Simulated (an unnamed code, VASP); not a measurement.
## Cross-check of H2O between VASP and the unnamed code

One calculation is typed for both programs; each brings its own data sets and cutoff. How far apart do they land? The structure shown is the end of the VASP relaxation below.

Calculated with the unnamed code; plane waves, with VASP 6.6.1 beside it; single point at PBE with D3(BJ).

## (1) The structure

The cell holds 3 atoms: 1 O and 2 H. Cell: a = 13.000 Å, b = 12.500 Å, c = 13.000 Å, α = 90.0°, β = 90.0°, γ = 90.0°. Vacuum lies along a, b and c.

## (2) VASP: relaxation, PBE with D3(BJ)

This run makes the geometry at which the two programs are then compared.

Lines of VASP's logs that name or quote its potential files are left out.

INCAR

```
SYSTEM = H2O
PREC = Normal
ENCUT = 400
EDIFF = 1E-05
NELM = 120
ISMEAR = 0
SIGMA = 0.01
LREAL = .FALSE.
ALGO = Fast
GGA = PE
IVDW = 12
NBANDS = 10
LORBIT = 11
LWAVE = .FALSE.
LCHARG = .FALSE.
NCORE = 4
IBRION = 2
NSW = 40
ISIF = 2
EDIFFG = -0.03
POTIM = 0.4
MAXMIX = 40
ISYM = 0
```

POSCAR

```
H2O
1.0
   13.0000000000      0.0000000000      0.0000000000
    0.0000000000     12.5000000000      0.0000000000
    0.0000000000      0.0000000000     13.0000000000
O H
1 2
Direct
    0.5028240000      0.4987606800      0.5247115400
    0.4434901000      0.4785285100      0.4810807700
    0.5565099000      0.5214714900      0.4752884600
```

KPOINTS

```
Automatic mesh
0
Gamma
1 1 1
0 0 0
```

Potentials, in the order of the species: O and H (PBE family, release 64).

Started as:

```sh
$ mpirun -np 4 vasp_gam
```

Numbers of over 12 decimals in the logs are rounded to 6 here.

The program printed:

```text
[banner, memory and clock lines left out]
running    4 mpi-ranks, on    1 nodes
 distrk:  each k-point on    4 cores,    1 groups
 distr:  one band on    4 cores,    1 groups

 POSCAR found type information on POSCAR O H
 POSCAR found :  2 types and       3 ions
 LDA part: xc-table for (Slater+PW92), standard interpolation
 POSCAR, INCAR and KPOINTS ok, starting setup
 FFT: planning ... GRIDC
 FFT: planning ... GRID_SOFT
 FFT: planning ... GRID
 WAVECAR not read
 entering main loop
       N       E                     dE             d eps       ncg     rms          rms(c)
DAV:   1     0.751660012103E+02    0.75166E+02   -0.16483E+03    28   0.308E+02
DAV:   2     0.111520487354E+02   -0.64014E+02   -0.63918E+02    38   0.737E+01
DAV:   3    -0.143658587729E+02   -0.25518E+02   -0.25432E+02    22   0.673E+01
DAV:   4    -0.161427966603E+02   -0.17769E+01   -0.17765E+01    22   0.223E+01
DAV:   5    -0.161598012704E+02   -0.17005E-01   -0.17005E-01    32   0.200E+00    0.771E+00
RMM:   6    -0.143117479914E+02    0.18481E+01   -0.59618E+00    20   0.149E+01    0.301E+00
RMM:   7    -0.142448189423E+02    0.66929E-01   -0.77383E-01    20   0.452E+00    0.206E+00
RMM:   8    -0.141846793179E+02    0.60140E-01   -0.13372E-01    20   0.246E+00    0.204E-01
RMM:   9    -0.141890868627E+02   -0.44075E-02   -0.52614E-02    21   0.913E-01    0.192E-01
RMM:  10    -0.141965300186E+02   -0.74432E-02   -0.58706E-03    20   0.473E-01    0.947E-02
RMM:  11    -0.142000420732E+02   -0.35121E-02   -0.34209E-03    20   0.363E-01    0.126E-01
RMM:  12    -0.142084179414E+02   -0.83759E-02   -0.28164E-02    20   0.882E-01    0.286E-01
RMM:  13    -0.142075587905E+02    0.85915E-03   -0.38124E-03    20   0.381E-01    0.163E-01
RMM:  14    -0.142078662535E+02   -0.30746E-03   -0.44333E-03    20   0.412E-01    0.356E-02
RMM:  15    -0.142090472431E+02   -0.11810E-02   -0.13176E-03    20   0.212E-01    0.492E-02
RMM:  16    -0.142094273900E+02   -0.38015E-03   -0.28571E-04    19   0.967E-02    0.566E-02
RMM:  17    -0.142095858211E+02   -0.15843E-03   -0.38463E-04    20   0.124E-01    0.959E-03
RMM:  18    -0.142096222988E+02   -0.36478E-04   -0.72165E-05    21   0.536E-02    0.104E-02
RMM:  19    -0.142096683733E+02   -0.46075E-04   -0.79286E-06    16   0.182E-02    0.239E-03
RMM:  20    -0.142096903791E+02   -0.22006E-04   -0.24045E-06    16   0.904E-03    0.584E-03
RMM:  21    -0.142097029811E+02   -0.12602E-04   -0.68933E-07    16   0.551E-03    0.557E-03
RMM:  22    -0.142097053000E+02   -0.23189E-05   -0.54594E-06    16   0.145E-02
   1 F= -.14219513E+02 E0= -.14219513E+02  d E =-.142195E+02
[... from here on, the cycles between the ionic steps are left out ...]
   2 F= -.14173382E+02 E0= -.14173382E+02  d E =0.461307E-01
   3 F= -.14233177E+02 E0= -.14233177E+02  d E =-.136640E-01
   4 F= -.14233144E+02 E0= -.14233144E+02  d E =-.136308E-01
   5 F= -.14233607E+02 E0= -.14233607E+02  d E =-.463274E-03
   6 F= -.14233747E+02 E0= -.14233747E+02  d E =-.602672E-03
   7 F= -.14233749E+02 E0= -.14233749E+02  d E =-.604492E-03
   8 F= -.14233749E+02 E0= -.14233749E+02  d E =-.605146E-03
   9 F= -.14233681E+02 E0= -.14233681E+02  d E =0.684424E-04
 trial-energy change:    0.000068  1 .order    0.000079   -0.000106    0.000263
 step:   0.2947(harm=  0.2947)  dis= 0.00038  next Energy=   -14.233764 (dE=-0.153E-04)
 bond charge predicted
       N       E                     dE             d eps       ncg     rms          rms(c)
DAV:   1    -0.142239690334E+02   -0.10289E-03   -0.66140E-03    20   0.674E-01    0.329E-02
RMM:   2    -0.142239569377E+02    0.12096E-04   -0.20893E-04    20   0.109E-01    0.147E-03
RMM:   3    -0.142239592914E+02   -0.23537E-05   -0.13634E-05    16   0.291E-02
  10 F= -.14233767E+02 E0= -.14233767E+02  d E =-.173993E-04
 curvature:  -0.15 expect dE=-0.388E-06 dE for cont linesearch -0.160E-06
 trial: gam=-0.08247 g(F)=  0.262E-05 g(S)=  0.000E+00 ort = 0.106E-04 (trialstep = 0.879E+00)
 search vector abs. value=  0.158E-05
 reached required accuracy - stopping structural energy minimisation
```

From OUTCAR (step 2):

```text
ion  position               nearest neighbor table
   1  0.503  0.499  0.525-   3 0.99   2 0.99
   2  0.443  0.479  0.481-   1 0.99
   3  0.557  0.521  0.475-   1 0.99

 Found      1 irreducible k-points:

   k-points           NKPTS =      1   k-points in BZ     NKDIM =      1   number of bands    NBANDS=     10

   dimension x,y,z NGX =    64 NGY =   64 NGZ =   64
   dimension x,y,z NGXF=   128 NGYF=  128 NGZF=  128

   ENCUT  =  400.0 eV  29.40 Ry    5.42 a.u.  21.20 20.38 21.20*2*pi/ulx,y,z

   NELECT =       8.0000    total number of electrons

 k-points in reciprocal lattice and weights: Automatic mesh
   0.00000000  0.00000000  0.00000000       1.000

 Edisp (eV)   -0.00981

 average (electrostatic) potential at core
       1 -80.5957       2 -44.6314       3 -44.6310

 E-fermi :  -7.0372

 k-point     1 :       0.0000    0.0000    0.0000
  band No.  band energies     occupation
      1     -25.2551      2.00000
      2     -13.0553      2.00000
      3      -9.2245      2.00000
      4      -7.1632      2.00000
      5      -0.9659      0.00000
      6       0.1917      0.00000
      7       0.4517      0.00000
      8       0.7032      0.00000
      9       0.7281      0.00000
    ...

 Edisp (eV)   -0.00981

  Total      -0.72433    -0.84874    -0.78456     0.05689    -0.00505     0.00118
  in kB      -0.54935    -0.64371    -0.59503     0.04315    -0.00383     0.00089
  external pressure =       -0.60 kB  Pullay stress =        0.00 kB

  energy-cutoff  :      400.00
  volume of cell :     2112.50
      direct lattice vectors                 reciprocal lattice vectors
    13.000000000  0.000000000  0.000000000     0.076923077  0.000000000  0.000000000
     0.000000000 12.500000000  0.000000000     0.000000000  0.080000000  0.000000000
     0.000000000  0.000000000 13.000000000     0.000000000  0.000000000  0.076923077

 POSITION                                       TOTAL-FORCE (eV/Angst)
 -----------------------------------------------------------------------------------
      6.53613      6.23485      6.81403         0.001055      0.002485      0.005866
      5.77859      5.98612      6.25698        -0.000672     -0.001733     -0.004487
      7.22199      6.51354      6.18304        -0.000384     -0.000752     -0.001378
 -----------------------------------------------------------------------------------
    total drift:                               -0.004843      0.003070     -0.003848

  FREE ENERGIE OF THE ION-ELECTRON SYSTEM (eV)
  ---------------------------------------------------
  free  energy   TOTEN  =       -14.2337665806 eV

  energy  without entropy=      -14.2337665806  energy(sigma->0) =      -14.23376658

 reached required accuracy - stopping structural energy minimisation

 total charge
# of ion       s       p       d       tot
------------------------------------------
    1        1.591   3.615   0.000   5.206
    2        0.628   0.114   0.000   0.742
    3        0.627   0.114   0.000   0.741
--------------------------------------------------
tot          2.846   3.843   0.000   6.689
```

CONTCAR:

```
H2O
   1.00000000000000
    13.0000000000000000    0.0000000000000000    0.0000000000000000
     0.0000000000000000   12.5000000000000000    0.0000000000000000
     0.0000000000000000    0.0000000000000000   13.0000000000000000
  O               H
     1     2
Direct
     0.5027794858892596    0.4987882343412386    0.5241561663553009
     0.4445067900250281    0.4788892989526481    0.4813062828323820
     0.5555377240857089    0.5210831467061100    0.4756183208123155
```

## (3) the unnamed code: single point, PBE with D3(BJ)

The unnamed code runs on its default PAW (the set named soft_2) files.

The same cell, functional, mesh and smearing now go to the unnamed code, which takes its cutoff from its data sets.

input.yaml

```yaml
crystal:
  lattice:
    - [13.0, 0.0, 0.0]
    - [0.0, 12.5, 0.0]
    - [0.0, 0.0, 13.0]
  atoms:
    - { symbol: O, position: [0.50277949, 0.49878823, 0.52415617] }
    - { symbol: H, position: [0.44450679, 0.4788893, 0.48130628] }
    - { symbol: H, position: [0.55553772, 0.52108315, 0.47561832] }
hamiltonian:
  xc: pbe
  pseudopotentials: { kind: paw }
  dispersion: d3bj
kpoints:
  mp_grid: { grid: [1, 1, 1] }
scf:
  occupations: { method: gaussian, width: 0.01 }
  n_extra_bands: 4
output:
  forces: true
  eigenvalues: true
```

Started as:

```sh
$ dft run input.yaml --threads 4 --pin off --max-ram 9216MiB --backend cpu --events-out ev --progress --plain --runs-dir out
```

The program printed:

```text
scf.n_extra_bands = 4 over 4 filled bands (N_el = 8.0): the run solves 8 bands
Engine: dft, aarch64-unknown-linux-gnu
Pseudopotentials: kind: paw
Pseudopotential: O, paw, valence charge 6, recommended cutoff 420 eV (normal), O.paw
Pseudopotential: H, paw, valence charge 1, recommended cutoff 420 eV (normal), H.paw
Functional definition: PBE
  parameter kappa = 0.804
  parameter beta = 0.066725
  exchange = pbe_x(kappa = kappa, mu = beta*pi^2/3)
  correlation = pbe_c(beta = beta)
Crystal: 3 atoms, lattice volume = 2112.500 Å³
Basis set: ecut = 420 eV, 41193 PW (Γ), exchange–correlation on 180×180×180 points (8 copies of the dense FFT grid, shifted against one another)
Bands: 8, of which v1, the nominal top of the filled ones, is band 4 counted from 1 (3 counted from 0)
Symmetry: 1 space group operations
Space group: P1 (ITA 1), of the structure as read, at distance tolerance 1.3e-4 Å
k-points: 1
Non-local potential: O, projectors of the file, l = 0: 2, l = 1: 2, l = 2: 1
Non-local potential: H, projectors of the file, l = 0: 2, l = 1: 1
PAW form: soft (Blöchl's): semilocal exchange-correlation on the pseudo side does not see the compensation charge
PAW one-centre angular grid: O, 110 points (default); XC on 64 Gauss nodes
PAW one-centre angular grid: H, 110 points (default); XC on 64 Gauss nodes
Initial density: superposition of atomic densities (neutral atoms: chi_scale 0, normalization atom), corrected by the library's trained network
Initial wavefunctions: pseudopotential atomic-orbital guess
Functional: x = pbe(κ = 0.804, μ = 0.219515), c = pbe(β = 0.066725)
SCF iter   1: F=—  HF=-599.229220 eV  |F-HF|=—  |Δ(HF+E_count)|=         —  Δρ=2.46e-4  dr2=2.51e-3  ethr=1.77e-3  ⟨swp⟩=11.0  Hψ=107  notcnv=0
preconditioner: auto → Resta (q_TF=auto, 1.077 Å⁻¹)  ε∞=1.0  [insulator: Δε(μ)=6.210 eV  Ē_g=9.873 eV  σ=0.010 eV  W_gap=1.00  n_scr=32 (ndim 8)  ℏωp=2.0 eV  f_vac=0.941  D(μ)=0.00/eV (n_scr^D=0)  ε∞_Penn≈1.0  vacuum switching on, ρ_ref=7.1e-3 e/Å³]
SCF iter   2: F=—  HF=-599.229579 eV  |F-HF|=—  |Δ(HF+E_count)|=   3.59e-4  Δρ=1.69e-4  dr2=4.23e-4  ethr=3.13e-5  ⟨swp⟩=3.0  Hψ=27  notcnv=0
SCF iter   3: F=—  HF=-599.230088 eV  |F-HF|=—  |Δ(HF+E_count)|=   5.10e-4  Δρ=5.49e-5  dr2=1.00e-4  ethr=5.29e-6  ⟨swp⟩=4.0  Hψ=21  notcnv=0
SCF iter   4: F=—  HF=-599.230296 eV  |F-HF|=—  |Δ(HF+E_count)|=   2.07e-4  Δρ=9.60e-6  dr2=1.69e-6  ethr=1.25e-6  ⟨swp⟩=5.0  Hψ=23  notcnv=0
SCF iter   5: F=—  HF=-599.230321 eV  |F-HF|=—  |Δ(HF+E_count)|=   2.49e-5  Δρ=2.87e-6  dr2=9.73e-8  ethr=2.11e-8  ⟨swp⟩=5.0  Hψ=22  notcnv=0
SCF iter   6: F=-599.230322 eV  HF=-599.230322 eV  |F-HF|=1.52e-9  |Δ(HF+E_count)|=   1.32e-6  Δρ=7.28e-7  dr2=4.17e-9  ethr=1.22e-9  ⟨swp⟩=14.0  Hψ=73  notcnv=0
SCF 1 converged in 6 iterations: F = -599.230322 eV  dr2 = 4.17e-9
  greatest PAW one-centre occupation: 0.869 electrons in one spin orbital (limit 2), on the O atom at site 0 (counted from 0), in its partial waves of l = 0
SCF converged after 6 iterations
Free energy (F): -599.230322 eV
Harris-Foulkes:  -599.230322 eV  (|F-HF|=1.52e-9)
Internal energy: -599.230322 eV  (E = F + TS)
E sigma→0 (E₀):  -599.230322 eV
Fermi energy:    -4.051390 eV
--- Per-component energies (eV) ---
  E_band       = -109.205116
  E_kinetic    = 201.942309
  E_local      = -1166.446525  (includes V_loc(G=0)·N_el)
  E_nonlocal   = 51.597768
  E_hartree    = 478.444670
  E_xc         = -90.518062
  E_vxc        = -115.601970  (∫ρ·V_xc dr)
  E_paw        = -159.594245  (= ΣΔE_a)
  E_vpaw       = -37.584830  (= ΣTr[D̂ρ^β])
  E_aug_tail   = -0.000046  (compensation charges beyond the density's cutoff)
  E_ewald      = 85.353617
  E_disp       = -0.009807  (pairwise vdW)
  E_smearing   = -0.000000  (= −TS)
  E_closure    = 0.000000  (closes the sum)
  Σ components = -599.230322   (vs F -599.230322, Δ=0.00e0)
--- Forces (eV/Å), atoms counted from 1 ---
  atom   1  O     -0.00444422     0.00428916    -0.12556815
  atom   2  H      0.15105217     0.05202768     0.05391933
  atom   3  H     -0.14662584    -0.05632231     0.07166152
  max |Σ_I F_I| component: 1.79e-5 eV/Å
--- Band table (eV) ---
  k-point 0: bands = ["-25.1829", "-13.0042", "-9.2555", "-7.1600", "-0.9428", "0.2107", "0.4641", "0.7206"]
```

It took 1.6 s on 4 threads of Arm Neoverse V2, shared host; peak memory 0.97 GiB.

## (4) Comparison

Known differences besides the PAW data sets themselves: the cutoff is 420 eV in the unnamed code and 400 eV in VASP (PREC = Normal); VASP leaves aspherical gradient terms in its spheres out (LASPH is not set), the unnamed code keeps them. Total energies have different zeros and are not compared.

The two programs side by side:

| quantity | unnamed code | VASP | difference |
| --- | --- | --- | --- |
| gap on the k mesh (eV) | 6.217 | 6.197 | +0.020 |

At this near-relaxed geometry the largest component of a force difference is 152 meV/Å.

## (5) What moves the difference

The difference is large enough to ask for its cause, so further runs change the set-up of one program at a time, as the table lists.

| run | r.m.s. force difference (meV/Å) |
| --- | --- |
| as above | 92 |
| unnamed code's larger PAW set (cutoff 1000 eV) | 108 |
| norm-conserving potentials (cutoff 1240 eV) | 119 |

Wall times of the further runs, in the table's order: the unnamed code 6.2 s and the unnamed code 5.8 s, on 4 threads of Arm Neoverse V2, shared host.

## (6) What came out

| Quantity | Value |
| --- | --- |
| r.m.s. force difference (single point, PBE with D3(BJ)) | 92 meV/Å |

What this shows: The r.m.s. force difference is 92 meV/Å (single point, PBE with D3(BJ)), beyond the 12 meV/Å picked in this series as the mark of a large difference. For single point, PBE with D3(BJ): no further run halves the r.m.s. force difference; only the unnamed code's side was varied, and the unnamed code's runs with other potentials lie closer to each other than to VASP, which for this quantity points to VASP's side; this was not tested here. Differences of this kind measure data sets and numerical settings, not the functional's error against experiment.

[Lines on the potential files, build, host, timing and source positions are cut from VASP's logs without a mark.]

[Logs are printed without paths, hosts, clocks, repeated set-up lines and the standing remarks that a program may print on its own settings, such as how far it seeks lower states.]

[Hosts, paths, dates, database ids (printed as entryN), source tags and the programs' standing remarks are cut or masked in the printed files.]
